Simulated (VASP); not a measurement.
Input for VASP

POSCAR:
```
YAl3
1
    4.2400300000     0.0000000000     0.0000000000
    0.0000000000     4.2400300000     0.0000000000
    0.0000000000     0.0000000000     4.2400300000
Y Al
1 3
Direct
  0.0000000000   0.0000000000   0.0000000000
  0.0000000000   0.5000000000   0.5000000000
  0.5000000000   0.0000000000   0.5000000000
  0.5000000000   0.5000000000   0.0000000000
```

**INCAR**
```
SYSTEM = YAl3
PREC = Accurate
ENCUT = 400
EDIFF = 1E-6
NELM = 25
ALGO = VeryFast
LREAL = .FALSE.
LASPH = .TRUE.
ISMEAR = 1
SIGMA = 0.1
GGA = PE
LMAXMIX = 4
LWAVE = .FALSE.
LCHARG = .FALSE.
ISIF = 2
HFSCREEN = 0.2
AEXX = 0.25
LHFCALC = .TRUE.
PRECFOCK = Fast
ISYM = 3
```

File KPOINTS:
```
Automatic mesh
0
Gamma
2 2 2
0 0 0
```

POTCAR, in this order: Y_sv Al (PBE.64 set). Program: vasp_std.

The resulting files:

### standard output
```
 POSCAR found type information on POSCAR Y Al
 POSCAR found :  2 types and       4 ions
 Reading from existing POTCAR
 Reading from existing POTCAR
 LDA part: xc-table for (Slater+PW92), standard interpolation
 POSCAR, INCAR and KPOINTS ok, starting setup
 WAVECAR not read
 entering main loop
       N       E                     dE             d eps       ncg     rms          rms(c)
RMM:   1    -0.910204807220E+03   -0.91020E+03   -0.61426E+03    56   0.899E+02
RMM:   2    -0.102905762284E+04   -0.11885E+03   -0.16320E+03    56   0.215E+02
RMM:   3    -0.101418751621E+04    0.14870E+02   -0.27154E+02    56   0.944E+01
RMM:   4    -0.101783157267E+04   -0.36441E+01   -0.61307E+01    56   0.432E+01
RMM:   5    -0.101466732068E+04    0.31643E+01   -0.16476E+01    56   0.264E+01
RMM:   6    -0.101841844365E+04   -0.37511E+01   -0.53572E+01    56   0.231E+01
RMM:   7    -0.101809057117E+04    0.32787E+00   -0.18138E+01    56   0.213E+01
RMM:   8    -0.101991387294E+04   -0.18233E+01   -0.39910E+01    56   0.161E+01
RMM:   9    -0.101821796432E+04    0.16959E+01   -0.31374E+01   177   0.214E+01
RMM:  10    -0.101854922521E+04   -0.33126E+00   -0.35099E+00   182   0.784E+00
RMM:  11    -0.101858835761E+04   -0.39132E-01   -0.15568E+00   180   0.638E+00
RMM:  12    -0.101857987953E+04    0.84781E-02   -0.63972E-01   181   0.568E+00    0.391E+01
RMM:  13     0.520236552771E+02    0.10706E+04   -0.11753E+01   195   0.244E+01    0.248E+01
RMM:  14     0.514700093474E+02   -0.55365E+00   -0.12083E+00   160   0.816E+00    0.132E+01
RMM:  15     0.517859504149E+02    0.31594E+00   -0.67449E-01   157   0.660E+00    0.763E+00
RMM:  16     0.519328947443E+02    0.14694E+00   -0.38575E-01   161   0.555E+00    0.364E+00
RMM:  17     0.519780312347E+02    0.45136E-01   -0.39126E-01   177   0.524E+00    0.248E+00
RMM:  18     0.520084083775E+02    0.30377E-01   -0.33959E-01   181   0.501E+00    0.146E+00
RMM:  19     0.520138144060E+02    0.54060E-02   -0.33997E-01   189   0.492E+00    0.113E+00
RMM:  20     0.520164598943E+02    0.26455E-02   -0.34104E-01   192   0.480E+00    0.922E-01
RMM:  21     0.520213606304E+02    0.49007E-02   -0.31544E-01   195   0.471E+00    0.558E-01
RMM:  22     0.520143969628E+02   -0.69637E-02   -0.31018E-01   196   0.465E+00    0.469E-01
RMM:  23     0.520091942914E+02   -0.52027E-02   -0.30893E-01   202   0.462E+00    0.265E-01
RMM:  24     0.520084799058E+02   -0.71439E-03   -0.30259E-01   204   0.458E+00    0.270E-01
RMM:  25     0.520086168506E+02    0.13694E-03   -0.29919E-01   204   0.456E+00

 -----------------------------------------------------------------------------
|                                                                             |
|           W    W    AA    RRRRR   N    N  II  N    N   GGGG   !!!           |
|           W    W   A  A   R    R  NN   N  II  NN   N  G    G  !!!           |
|           W    W  A    A  R    R  N N  N  II  N N  N  G       !!!           |
|           W WW W  AAAAAA  RRRRR   N  N N  II  N  N N  G  GGG   !            |
|           WW  WW  A    A  R   R   N   NN  II  N   NN  G    G                |
|           W    W  A    A  R    R  N    N  II  N    N   GGGG   !!!           |
|                                                                             |
|     The electronic self-consistency was not achieved in the given           |
|     number of steps (NELM). The forces and other quantities evaluated       |
|     might not be reliable so examine the results carefully. If you find     |
|     spurious results, we suggest increasing NELM, if you were close to      |
|     convergence or switching to a different ALGO or adjusting the           |
|     density mixing parameters otherwise.                                    |
|                                                                             |
 -----------------------------------------------------------------------------

   1 F= 0.52008617E+02 E0= 0.52011728E+02  d E =-.933397E-02
```

File OUTCAR:
```
------------------------ aborting loop EDIFF was not reached (unconverged)  ----------------------------
  FORCE on cell =-STRESS in cart. coord.  units (eV):
  Direction    XX          YY          ZZ          XY          YZ          ZX
  --------------------------------------------------------------------------------------
  Total       -3.0734128     -3.0734128     -3.0734128      0.0000000      0.0000000      0.0000000
  in kB      -64.5988358    -64.5988358    -64.5988358      0.0000000      0.0000000      0.0000000
  external PRESSURE =     -64.5988358 kB  Pullay stress =       0.0000000 kB
  volume of cell :       76.23
      direct lattice vectors                 reciprocal lattice vectors
     4.240030000  0.000000000  0.000000000     0.235847388  0.000000000  0.000000000
     0.000000000  4.240030000  0.000000000     0.000000000  0.235847388  0.000000000
     0.000000000  0.000000000  4.240030000     0.000000000  0.000000000  0.235847388
 POSITION                                       TOTAL-FORCE (eV/Angst)
 -----------------------------------------------------------------------------------
      0.00000      0.00000      0.00000         0.000000      0.000000      0.000000
      0.00000      2.12001      2.12001         0.000000      0.000000      0.000000
      2.12001      0.00000      2.12001         0.000000      0.000000      0.000000
      2.12001      2.12001      0.00000         0.000000      0.000000      0.000000
 -----------------------------------------------------------------------------------
    total drift:                                0.003873     -0.009038     -0.002448
  FREE ENERGIE OF THE ION-ELECTRON SYSTEM (eV)
  ---------------------------------------------------
  free  energy   TOTEN  =        52.0086168506 eV

  energy  without entropy=       52.0179508254  energy(sigma->0) =       52.01172818

  exchange ACFDT corr.  =        -0.04462134  see jH, gK, PRB 81, 115126
```
(Selected blocks of OUTCAR.)

From input and log, find the fault in this run and mend it.

The cause: a hybrid functional was run with ALGO = VeryFast. Convergence was not reached. Against the sound run, the energy per atom (σ→0) rises by 18.189 eV/atom; the pressure falls by 9.29 GPa. To mend it, set ALGO = Normal.

The mended run (HSE06 screened hybrid, plane waves, VASP's PBE PAW potentials (set 64)) converges, and its OSZICAR ends with
```
   1 F= -.20746730E+02 E0= -.20743618E+02  d E =-.933397E-02
```

The structure comes from a computed database's YAl3 entry (Pm-3m); how it stands against other phases isn't given here. The cell was not relaxed at this level.
